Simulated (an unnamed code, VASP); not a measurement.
# MgBe2SeS2 in VASP and in the unnamed code

```
Mg Be Se S
1.0
     3.90388    0.00000    0.00000
     0.00000    3.90388    0.00000
     0.00000    0.00000    8.55077
Mg Be Se S
1 2 1 2
Direct
  0.00000 0.00000 0.50000
  0.50000 0.50000 0.15958
  0.50000 0.50000 0.84042
  0.50000 0.50000 0.50000
  0.00000 0.50000 0.50000
  0.50000 0.00000 0.50000
```

Alike in both runs: task relaxation of cell and atoms; functional PBE; k mesh 4 × 4 × 2; occupations gaussian, width 0.1 eV; no spin polarisation.

|  | VASP | unnamed code |
| --- | --- | --- |
| version | VASP 6.6.1 | unnamed code |
| potentials or method | VASP PAW PBE potentials, release 64 (Mg, Be, Se, S) | scalar-relativistic, plane waves, PAW |
| plane-wave cutoff (eV) | 600 | 420 |
| valence electrons in the cell | 24 | 42 |

```tsv
	VASP	unnamed code	unnamed code less VASP
gap on the k mesh at the Fermi level, each at its own relaxed structure (eV)	none	none	-
relaxed volume (Å³/atom)	28.37	28.45	+0.079
relaxed cell length with the largest relative difference (Å)	6.113	6.093	-0.0200
energy change over the relaxation (meV/atom)	-3008	-2995	+13.3
```

A gap of «none» marks a metal or a gap that the smearing closes. The two sets of potentials don't hold the same shells in valence.

Caveats: the k mesh is coarse (spacing up to 0.40 Å⁻¹), so the values aren't converged; the volume moved by over 15 % (VASP).

Run times:

- unnamed code: 86 s of wall time on 1 thread of an Intel Xeon at 2.7 GHz, started by `dft run input.yaml --threads 1 --pin off --max-ram 2560MiB --backend cpu --events-out ev --progress --plain --runs-dir out`.

Each run was timed once on a host shared with other jobs, which can slow it. The unnamed code's time covers its whole relaxation, of 18 steps. The unnamed code was a development build.
